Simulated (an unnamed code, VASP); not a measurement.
# BeInH3: VASP beside the unnamed code

Wanted: the spread between two codes on one cell, functional and k mesh. The cell is generated by rule, not measured, and may not be a known phase. The cell is taken from a series of runs on this material, whose earlier steps may have relaxed, scaled, displaced or heated it; both programs get it as it stands.

Program: the unnamed code. Level of theory: plane waves, with VASP 6.6.1 beside it; LDA. Results are calculated unless marked as measured.

The structure was built from a prototype and need not be the compound's stable phase.

## (1) Set-up

It takes space group Pm-3m (No. 221, cubic). The conventional cell has a = 3.530 Å, b = 3.530 Å, c = 3.530 Å, α = 90.00°, β = 90.00°, γ = 90.00°. Nearest to In lie 12 H at 2.50 Å. Be has 6 H at 1.77 Å nearest. Nearest to H lie 2 Be at 1.77 Å. Farther neighbours are not listed.

## (2) VASP: zone-centre phonons, LDA

Second derivatives magnify differences that forces hide, and they need a tight electronic threshold.

Lines of VASP's logs that name or quote its potential files are left out.

INCAR reads:

```
SYSTEM = BeInH3
PREC = Accurate
ENCUT = 600
EDIFF = 1E-08
NELM = 120
ISMEAR = 1
SIGMA = 0.2
LREAL = .FALSE.
ALGO = Normal
GGA = PW92
NBANDS = 15
LORBIT = 11
LWAVE = .FALSE.
LCHARG = .FALSE.
ISIF = 2
IBRION = 8
LASPH = .TRUE.
GGA_COMPAT = .FALSE.
KPAR = 2
```

POSCAR reads:

```
BeInH3
1.0
    3.5304351694      0.0000000000      0.0000000000
    0.0000000000      3.5304351694      0.0000000000
    0.0000000000      0.0000000000      3.5304351694
In Be H
1 1 3
Direct
    0.0000000000      0.0000000000      0.0000000000
    0.5000000000      0.5000000000      0.5000000000
    0.5000000000      0.5000000000      0.0000000000
    0.5000000000      0.0000000000      0.5000000000
    0.0000000000      0.5000000000      0.5000000000
```

KPOINTS reads:

```
Automatic mesh
0
Gamma
12 12 12
0 0 0
```

PAW data sets: In_d, Be and H (LDA family, release 64).

The run is started by

```console
mpirun -np 2 vasp_std
```

Numbers of over 12 decimals in the logs are rounded to 6 here.

The log of the run:

```text
[banner, memory and clock lines left out]
running    2 mpi-ranks, on    1 nodes
 distrk:  each k-point on    1 cores,    2 groups
 distr:  one band on    1 cores,    1 groups

 POSCAR found type information on POSCAR InBeH
 POSCAR found :  3 types and       5 ions
|                                                                             |
|               ----> ADVICE to this user running VASP <----                  |
|                                                                             |
|     You enforced a specific xc type in the INCAR file but a different       |
|     [... a line on the potential file left out ...]
|     I HOPE YOU KNOW WHAT YOU ARE DOING!                                     |
|                                                                             |

 LDA part: xc-table for (Slater(with rela. corr.)+PW92), standard interpolation
 POSCAR, INCAR and KPOINTS ok, starting setup
 FFT: planning ... GRIDC
 FFT: planning ... GRID_SOFT
 FFT: planning ... GRID
 WAVECAR not read
 entering main loop
       N       E                     dE             d eps       ncg     rms          rms(c)
DAV:   1     0.989745646805E+02    0.98975E+02   -0.91704E+03  2549   0.153E+03
DAV:   2    -0.104227331763E+02   -0.10940E+03   -0.10515E+03  2695   0.328E+02
DAV:   3    -0.164926173783E+02   -0.60699E+01   -0.59631E+01  3381   0.745E+01
DAV:   4    -0.166179875090E+02   -0.12537E+00   -0.12532E+00  2949   0.104E+01
DAV:   5    -0.166227020639E+02   -0.47146E-02   -0.47145E-02  3684   0.189E+00    0.489E+00
DAV:   6    -0.160669112847E+02    0.55579E+00   -0.50065E-01  3724   0.116E+01    0.268E+00
DAV:   7    -0.159219940746E+02    0.14492E+00   -0.36278E-01  3682   0.544E+00    0.765E-01
DAV:   8    -0.159216849578E+02    0.30912E-03   -0.28115E-02  2873   0.204E+00    0.298E-01
DAV:   9    -0.159216682701E+02    0.16688E-04   -0.65110E-04  3646   0.205E-01    0.253E-01
DAV:  10    -0.159215969386E+02    0.71332E-04   -0.11882E-04  3086   0.156E-01    0.469E-02
DAV:  11    -0.159215959767E+02    0.96181E-06   -0.40506E-06  3320   0.154E-02    0.391E-02
DAV:  12    -0.159215954861E+02    0.49070E-06   -0.15015E-06  2952   0.138E-02    0.470E-03
DAV:  13    -0.159215954841E+02    0.19984E-08   -0.13278E-07  3034   0.430E-03    0.751E-04
DAV:  14    -0.159215954827E+02    0.13931E-08   -0.42330E-09  1806   0.888E-04
   1 F= -.15921595E+02 E0= -.15922022E+02  d E =0.127915E-02
 Linear response reoptimize wavefunctions to high precision
DAV:   1    -0.159215954827E+02   -0.45929E-10   -0.11925E-09  2345   0.605E-04
DAV:   2    -0.159215954827E+02   -0.43201E-11   -0.17765E-10  1582   0.123E-04
 Linear response DOF=           4
 Linear response progress:
  Degree of freedom:   1/  4
       N       E                     dE             d eps       ncg     rms          rms(c)
RMM:   1    -0.234468602443E+00   -0.23447E+00   -0.10348E-01  7651   0.483E+00
RMM:   2    -0.236808575688E+00   -0.23400E-02   -0.10404E-02  9608   0.955E-01    0.822E-02
RMM:   3    -0.236637178762E+00    0.17140E-03   -0.12068E-03 10187   0.268E-01    0.302E-02
RMM:   4    -0.236365437853E+00    0.27174E-03   -0.10701E-04 10072   0.938E-02    0.979E-03
RMM:   5    -0.236307865659E+00    0.57572E-04   -0.16735E-05 10763   0.342E-02    0.365E-03
RMM:   6    -0.236303433468E+00    0.44322E-05   -0.30315E-06 10898   0.132E-02    0.114E-03
RMM:   7    -0.236312047830E+00   -0.86144E-05   -0.60381E-07 10678   0.522E-03    0.377E-04
RMM:   8    -0.236309539924E+00    0.25079E-05   -0.14120E-07 10649   0.221E-03    0.990E-05
RMM:   9    -0.236310219821E+00   -0.67990E-06   -0.40092E-08 11378   0.100E-03    0.971E-05
RMM:  10    -0.236310157271E+00    0.62550E-07   -0.15840E-08 10855   0.488E-04    0.108E-04
RMM:  11    -0.236310055182E+00    0.10209E-06    0.30661E-08 10910   0.247E-04    0.492E-05
RMM:  12    -0.236310052091E+00    0.30905E-08    0.17315E-08 11899   0.135E-04    0.397E-05
 first order change of Fermi-energy  -0.42637E-04
 force on displaced ion       1 direction 1 :  -1.414  -0.000   0.000
 Linear response progress:
  Degree of freedom:   2/  4
       N       E                     dE             d eps       ncg     rms          rms(c)
RMM:   1    -0.903024690407E-02   -0.90302E-02   -0.30576E-03 11793   0.471E-01
RMM:   2    -0.877373568161E-02    0.25651E-03   -0.25324E-04  9636   0.138E-01    0.786E-02
RMM:   3    -0.874091240194E-02    0.32823E-04   -0.17441E-04  9949   0.733E-02    0.392E-02
RMM:   4    -0.890279218261E-02   -0.16188E-03   -0.10523E-04 10178   0.460E-02    0.551E-03
RMM:   5    -0.891015383633E-02   -0.73617E-05   -0.66275E-06 10339   0.195E-02    0.178E-03
RMM:   6    -0.891177430912E-02   -0.16205E-05   -0.74864E-07 10564   0.572E-03    0.179E-03
RMM:   7    -0.890926256518E-02    0.25117E-05   -0.11779E-07 10285   0.219E-03    0.668E-04
RMM:   8    -0.891097522685E-02   -0.17127E-05   -0.24933E-08 10591   0.104E-03    0.248E-04
RMM:   9    -0.891072406496E-02    0.25116E-06   -0.35616E-09 10999   0.397E-04    0.527E-05
RMM:  10    -0.891074498576E-02   -0.20921E-07   -0.25822E-09 10740   0.156E-04    0.306E-05
RMM:  11    -0.891073885672E-02    0.61290E-08    0.20355E-10 11490   0.567E-05    0.144E-05
 first order change of Fermi-energy  -0.10093E-03
 force on displaced ion       2 direction 1 :   1.621   0.000   0.000
 Linear response progress:
  Degree of freedom:   3/  4
       N       E                     dE             d eps       ncg     rms          rms(c)
RMM:   1    -0.157556541195E-01   -0.15756E-01   -0.31261E-03 20139   0.586E-01
RMM:   2    -0.148181715661E-01    0.93748E-03   -0.77302E-04 16689   0.198E-01    0.753E-02
RMM:   3    -0.150978024913E-01   -0.27963E-03   -0.14070E-04 17334   0.799E-02    0.427E-02
RMM:   4    -0.156011278274E-01   -0.50333E-03   -0.69106E-05 17554   0.410E-02    0.508E-03
RMM:   5    -0.156532378768E-01   -0.52110E-04   -0.49361E-06 18528   0.168E-02    0.295E-03
RMM:   6    -0.156489572663E-01    0.42806E-05   -0.76242E-07 19007   0.553E-03    0.323E-03
RMM:   7    -0.156492632434E-01   -0.30598E-06   -0.11098E-07 19471   0.209E-03    0.360E-03
RMM:   8    -0.156533007215E-01   -0.40375E-05   -0.34312E-08 18419   0.839E-04    0.375E-03
RMM:   9    -0.156518535681E-01    0.14472E-05    0.25985E-09 18453   0.414E-04    0.579E-03
RMM:  10    -0.156540547923E-01   -0.22012E-05   -0.44850E-09 18093   0.427E-04    0.116E-02
RMM:  11    -0.156537807966E-01    0.27400E-06    0.55164E-09 18906   0.144E-04    0.110E-02
RMM:  12    -0.156522376278E-01    0.15432E-05   -0.14980E-09 19870   0.258E-04    0.760E-03
RMM:  13    -0.156500630578E-01    0.21746E-05   -0.21677E-09 23103   0.356E-04    0.267E-03
RMM:  14    -0.156492325566E-01    0.83050E-06   -0.67641E-09 17942   0.137E-04    0.794E-04
RMM:  15    -0.156489362601E-01    0.29630E-06   -0.29967E-09 19039   0.700E-05    0.136E-04
RMM:  16    -0.156488242730E-01    0.11199E-06    0.19892E-09 18938   0.278E-05    0.116E-04
RMM:  17    -0.156488440949E-01   -0.19822E-07    0.15607E-09 17979   0.130E-05    0.670E-05
RMM:  18    -0.156488713408E-01   -0.27246E-07   -0.59039E-10 18501   0.970E-06    0.249E-06
RMM:  19    -0.156488745271E-01   -0.31863E-08   -0.15939E-10 17217   0.513E-06    0.305E-06
 first order change of Fermi-energy   0.48346E-04
 force on displaced ion       3 direction 1 :  -1.637   0.000   0.000
 Linear response progress:
  Degree of freedom:   4/  4
       N       E                     dE             d eps       ncg     rms          rms(c)
RMM:   1    -0.171949325974E-01   -0.17195E-01   -0.10947E-03 11789   0.501E-01
RMM:   2    -0.167153852299E-01    0.47955E-03   -0.60246E-04  9415   0.173E-01    0.120E-01
RMM:   3    -0.169304685848E-01   -0.21508E-03   -0.24105E-04 10091   0.944E-02    0.630E-02
RMM:   4    -0.176355461537E-01   -0.70508E-03   -0.19218E-04 10269   0.624E-02    0.833E-03
RMM:   5    -0.177095446137E-01   -0.73998E-04   -0.10855E-05 10033   0.259E-02    0.190E-03
RMM:   6    -0.177324739006E-01   -0.22929E-04   -0.15349E-06  9853   0.808E-03    0.668E-04
RMM:   7    -0.177286254142E-01    0.38485E-05   -0.25078E-07 10288   0.305E-03    0.136E-04
RMM:   8    -0.177292326664E-01   -0.60725E-06   -0.19642E-08 10856   0.104E-03    0.114E-04
RMM:   9    -0.177293123974E-01   -0.79731E-07   -0.30158E-09 11387   0.372E-04    0.630E-05
RMM:  10    -0.177294369522E-01   -0.12455E-06    0.82216E-10 11336   0.144E-04    0.463E-05
RMM:  11    -0.177293957237E-01    0.41229E-07   -0.22844E-09 11111   0.519E-05    0.126E-05
RMM:  12    -0.177293592045E-01    0.36519E-07   -0.88249E-10 11190   0.224E-05    0.892E-06
RMM:  13    -0.177293580201E-01    0.11844E-08    0.21782E-10  9585   0.106E-05    0.497E-06
 first order change of Fermi-energy   0.79614E-04
 force on displaced ion       3 direction 3 :   0.000  -0.000  -0.499
 Linear response finished
```

OUTCAR, selected parts (step 2):

```text
ion  position               nearest neighbor table
   1  0.000  0.000  0.000-   2 3.06   2 3.06   2 3.06   2 3.06   2 3.06   2 3.06   2 3.06   2 3.06

  LATTYP: Found a simple cubic cell.
 ALAT       =     3.5304351694

 Subroutine GETGRP returns: Found 48 space group operations
 (whereof 48 operations were pure point group operations)

The static configuration has the point symmetry O_h .

 Found     84 irreducible k-points:

   k-points           NKPTS =     84   k-points in BZ     NKDIM =     84   number of bands    NBANDS=     15

   dimension x,y,z NGX =    28 NGY =   28 NGZ =   28
   dimension x,y,z NGXF=    56 NGYF=   56 NGZF=   56

   ENCUT  =  600.0 eV  44.10 Ry    6.64 a.u.   7.05  7.05  7.05*2*pi/ulx,y,z

   NELECT =      18.0000    total number of electrons

 k-points in reciprocal lattice and weights: Automatic mesh
   0.00000000  0.00000000  0.00000000       0.001
   0.08333333  0.00000000  0.00000000       0.003
   0.16666667  0.00000000  0.00000000       0.003
   0.25000000  0.00000000  0.00000000       0.003
   0.33333333  0.00000000  0.00000000       0.003
   0.41666667  0.00000000  0.00000000       0.003
   0.50000000  0.00000000  0.00000000       0.002
   0.08333333  0.08333333  0.00000000       0.007
   0.16666667  0.08333333  0.00000000       0.014
[...]
0.50000000  0.50000000  0.41666667       0.003
[...]
POSITION                                       TOTAL-FORCE (eV/Angst)
 -----------------------------------------------------------------------------------
      0.00000      0.00000      0.00000         0.000000      0.000000      0.000000
      1.76522      1.76522      1.76522         0.000000      0.000000      0.000000
      1.76522      1.76522      0.00000         0.000000      0.000000      0.000000
      1.76522      0.00000      1.76522         0.000000      0.000000      0.000000
      0.00000      1.76522      1.76522         0.000000      0.000000      0.000000
 -----------------------------------------------------------------------------------
    total drift:                               -0.000000     -0.000000     -0.000000

 Eigenvectors and eigenvalues of the dynamical matrix
 ----------------------------------------------------

   1 f  =   25.910842 THz   162.802625 2PiTHz  864.292672 cm-1   107.158586 meV
             X         Y         Z           dx          dy          dz
      0.000000  0.000000  0.000000     0.000142    0.003243    0.000007
      1.765218  1.765218  1.765218     0.005614    0.127962    0.000290
      1.765218  1.765218  0.000000    -0.023327   -0.531731    0.001461
      1.765218  0.000000  1.765218    -0.023327    0.645146   -0.001205
      0.000000  1.765218  1.765218     0.028303   -0.531731   -0.001205

   2 f  =   25.910842 THz   162.802625 2PiTHz  864.292672 cm-1   107.158586 meV
             X         Y         Z           dx          dy          dz
      0.000000  0.000000  0.000000     0.000131    0.000002   -0.003244
      1.765218  1.765218  1.765218     0.005188    0.000062   -0.127980
      1.765218  1.765218  0.000000    -0.021559   -0.000259   -0.645238
      1.765218  0.000000  1.765218    -0.021559    0.000314    0.531807
      0.000000  1.765218  1.765218     0.026158   -0.000259    0.531807

   3 f  =   25.910842 THz   162.802625 2PiTHz  864.292672 cm-1   107.158586 meV
             X         Y         Z           dx          dy          dz
      0.000000  0.000000  0.000000     0.003240   -0.000142    0.000131
      1.765218  1.765218  1.765218     0.127857   -0.005621    0.005181
      1.765218  1.765218  0.000000    -0.531295    0.023357    0.026119
      1.765218  0.000000  1.765218    -0.531295   -0.028339   -0.021527
      0.000000  1.765218  1.765218     0.644617    0.023357   -0.021527

   4 f  =   22.430756 THz   140.936598 2PiTHz  748.209493 cm-1    92.766112 meV
             X         Y         Z           dx          dy          dz
      0.000000  0.000000  0.000000     0.000000   -0.000000   -0.000000
      1.765218  1.765218  1.765218    -0.000000    0.000000    0.000000
      1.765218  1.765218  0.000000    -0.626733    0.327407   -0.000000
      1.765218  0.000000  1.765218     0.626733   -0.000000    0.003276
      0.000000  1.765218  1.765218    -0.000000   -0.327407   -0.003276

   5 f  =   22.430756 THz   140.936598 2PiTHz  748.209493 cm-1    92.766112 meV
             X         Y         Z           dx          dy          dz
      0.000000  0.000000  0.000000     0.000000   -0.000000    0.000000
      1.765218  1.765218  1.765218     0.000000   -0.000000   -0.000000
      1.765218  1.765218  0.000000    -0.326697   -0.624841    0.000000
      1.765218  0.000000  1.765218     0.326697    0.000000   -0.053316
      0.000000  1.765218  1.765218     0.000000    0.624841    0.053316

   6 f  =   22.430756 THz   140.936598 2PiTHz  748.209493 cm-1    92.766112 meV
             X         Y         Z           dx          dy          dz
      0.000000  0.000000  0.000000    -0.000000    0.000000   -0.000000
      1.765218  1.765218  1.765218    -0.000000    0.000000   -0.000000
      1.765218  1.765218  0.000000     0.021792    0.048770    0.000000
      1.765218  0.000000  1.765218    -0.021792    0.000000   -0.705086
      0.000000  1.765218  1.765218    -0.000000   -0.048770    0.705086

   7 f  =    5.569276 THz    34.992792 2PiTHz  185.771046 cm-1    23.032664 meV
             X         Y         Z           dx          dy          dz
      0.000000  0.000000  0.000000    -0.296983   -0.092821    0.005977
      1.765218  1.765218  1.765218     0.785025    0.245357   -0.015800
      1.765218  1.765218  0.000000     0.257791    0.080572   -0.005449
      1.765218  0.000000  1.765218     0.257791    0.084616   -0.005189
      0.000000  1.765218  1.765218     0.270731    0.080572   -0.005189

   8 f  =    5.569276 THz    34.992792 2PiTHz  185.771046 cm-1    23.032664 meV
             X         Y         Z           dx          dy          dz
      0.000000  0.000000  0.000000     0.001663    0.014698    0.310856
      1.765218  1.765218  1.765218    -0.004395   -0.038852   -0.821697
      1.765218  1.765218  0.000000    -0.001443   -0.012758   -0.283378
      1.765218  0.000000  1.765218    -0.001443   -0.013399   -0.269834
      0.000000  1.765218  1.765218    -0.001516   -0.012758   -0.269834

   9 f  =    5.569276 THz    34.992792 2PiTHz  185.771046 cm-1    23.032664 meV
             X         Y         Z           dx          dy          dz
      0.000000  0.000000  0.000000    -0.092998    0.296679   -0.013530
      1.765218  1.765218  1.765218     0.245826   -0.784223    0.035765
      1.765218  1.765218  0.000000     0.080726   -0.257528    0.012334
      1.765218  0.000000  1.765218     0.080726   -0.270454    0.011745
      0.000000  1.765218  1.765218     0.084778   -0.257528    0.011745

  10 f/i=    0.019557 THz     0.122883 2PiTHz    0.652367 cm-1     0.080883 meV
             X         Y         Z           dx          dy          dz
      0.000000  0.000000  0.000000    -0.005618   -0.015869   -0.950186
      1.765218  1.765218  1.765218    -0.001594   -0.004504   -0.269681
      1.765218  1.765218  0.000000    -0.000530   -0.001498   -0.089560
      1.765218  0.000000  1.765218    -0.000530   -0.001496   -0.089678
      0.000000  1.765218  1.765218    -0.000530   -0.001498   -0.089678

  11 f/i=    0.019557 THz     0.122883 2PiTHz    0.652367 cm-1     0.080883 meV
             X         Y         Z           dx          dy          dz
      0.000000  0.000000  0.000000     0.904771   -0.290732   -0.000494
      1.765218  1.765218  1.765218     0.256791   -0.082515   -0.000140
      1.765218  1.765218  0.000000     0.085392   -0.027439   -0.000047
      1.765218  0.000000  1.765218     0.085392   -0.027403   -0.000047
      0.000000  1.765218  1.765218     0.085279   -0.027439   -0.000047

  12 f/i=    0.019557 THz     0.122883 2PiTHz    0.652367 cm-1     0.080883 meV
             X         Y         Z           dx          dy          dz
      0.000000  0.000000  0.000000     0.290678    0.904632   -0.016826
      1.765218  1.765218  1.765218     0.082500    0.256752   -0.004776
      1.765218  1.765218  0.000000     0.027434    0.085379   -0.001586
      1.765218  0.000000  1.765218     0.027434    0.085266   -0.001588
      0.000000  1.765218  1.765218     0.027398    0.085379   -0.001588

  13 f/i=   18.011960 THz   113.172483 2PiTHz  600.814316 cm-1    74.491448 meV
             X         Y         Z           dx          dy          dz
      0.000000  0.000000  0.000000     0.000301   -0.000741    0.001291
      1.765218  1.765218  1.765218    -0.095943    0.236019   -0.411362
      1.765218  1.765218  0.000000     0.073042   -0.179682    0.597818
      1.765218  0.000000  1.765218     0.073042   -0.342998    0.313171
      0.000000  1.765218  1.765218     0.139431   -0.179682    0.313171

  14 f/i=   18.011960 THz   113.172483 2PiTHz  600.814316 cm-1    74.491448 meV
             X         Y         Z           dx          dy          dz
      0.000000  0.000000  0.000000     0.001487    0.000086   -0.000297
      1.765218  1.765218  1.765218    -0.473713   -0.027513    0.094700
      1.765218  1.765218  0.000000     0.360639    0.020946   -0.137624
      1.765218  0.000000  1.765218     0.360639    0.039983   -0.072095
      0.000000  1.765218  1.765218     0.688430    0.020946   -0.072095

  15 f/i=   18.011960 THz   113.172483 2PiTHz  600.814316 cm-1    74.491448 meV
             X         Y         Z           dx          dy          dz
      0.000000  0.000000  0.000000     0.000072    0.001323    0.000742
      1.765218  1.765218  1.765218    -0.022802   -0.421506   -0.236521
      1.765218  1.765218  0.000000     0.017359    0.320893    0.343727
      1.765218  0.000000  1.765218     0.017359    0.612559    0.180064
      0.000000  1.765218  1.765218     0.033138    0.320893    0.180064

 ELASTIC MODULI CONTR FROM IONIC RELAXATION (kBar)
 Direction    XX          YY          ZZ          XY          YZ          ZX
 --------------------------------------------------------------------------------
 XX           0.0000      0.0000      0.0000      0.0000      0.0000      0.0000
 YY           0.0000      0.0000      0.0000      0.0000      0.0000      0.0000
 ZZ           0.0000      0.0000      0.0000      0.0000      0.0000      0.0000
 XY           0.0000      0.0000      0.0000      0.0000      0.0000      0.0000
 YZ           0.0000      0.0000      0.0000      0.0000      0.0000      0.0000
 ZX           0.0000      0.0000      0.0000      0.0000      0.0000      0.0000
 --------------------------------------------------------------------------------
```

(Continued in part 2 of 2.)

[Lines on the potential files, build, host, timing and source positions are cut from VASP's logs without a mark.]

[Logs are printed without paths, hosts, clocks, repeated set-up lines and the standing remarks that a program may print on its own settings, such as how far it seeks lower states.]

[Hosts, paths, dates, database ids (printed as entryN), source tags and the programs' standing remarks are cut or masked in the printed files.]

[VASP runs that did not converge can be left out without a line of their own.]
